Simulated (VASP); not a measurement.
A convergence study with VASP on NiO (rock salt, AFM-II order): one setting is varied, all else stays as given below, so the limit is that of these other settings. Each run relaxes cell and ions from the cell shown. The basis is that of the starting cell, so low cut-offs carry a Pulay error.

```yaml
crystal:
  lattice:
    - [4.18000, 2.09000, 2.09000]
    - [2.09000, 4.18000, 2.09000]
    - [2.09000, 2.09000, 4.18000]
  atoms:
    - { symbol: Ni, position: [0.00000, 0.00000, 0.00000], spin: 2.0 }
    - { symbol: Ni, position: [0.50000, 0.50000, 0.50000], spin: -2.0 }
    - { symbol: O, position: [0.25000, 0.25000, 0.25000] }
    - { symbol: O, position: [0.75000, 0.75000, 0.75000] }
```

Computed with PBE GGA, VASP's PBE PAW potentials (set 64) (plane waves; VASP). The tightest run used: 800 eV cut-off, 8×8×8 Γ-centred mesh, Gaussian smearing of 0.050 eV, potentials Ni O.

Q: The settings run are ENCUT = 250; ENCUT = 300; ENCUT = 350; ENCUT = 400; ENCUT = 450; ENCUT = 500; ENCUT = 550; ENCUT = 600; ENCUT = 650; ENCUT = 700; ENCUT = 750; ENCUT = 800. From which on does the relaxed volume stay within 0.05 Å³/atom of the tightest run?

A: From ENCUT = 500 on: it is off by 0.004 there and by no more than 0.05 in any finer run, while ENCUT = 450 is off by 0.061.
```csv
setting,relaxed volume (Å³/atom),E (eV/atom),plane waves,difference judged (Å³/atom)
ENCUT = 250,7.426,-6.4279,342,1.776
ENCUT = 300,8.166,-6.0728,450,1.036
ENCUT = 350,8.656,-5.9199,563,0.546
ENCUT = 400,8.969,-5.8816,674,0.234
ENCUT = 450,9.141,-5.8728,814,0.061
ENCUT = 500,9.198,-5.8716,954,0.004
ENCUT = 550,9.202,-5.8719,1086,0.001
ENCUT = 600,9.196,-5.8725,1232,0.007
ENCUT = 650,9.191,-5.8731,1401,0.012
ENCUT = 700,9.195,-5.8738,1556,0.008
ENCUT = 750,9.198,-5.8741,1731,0.005
ENCUT = 800,9.202,-5.8743,1901,0.000
```

Left out are rungs that failed or repeat a setting and relaxations that didn't move; long series are thinned to 24 rows.

The compound is NiO in the rock salt, AFM-II order structure.
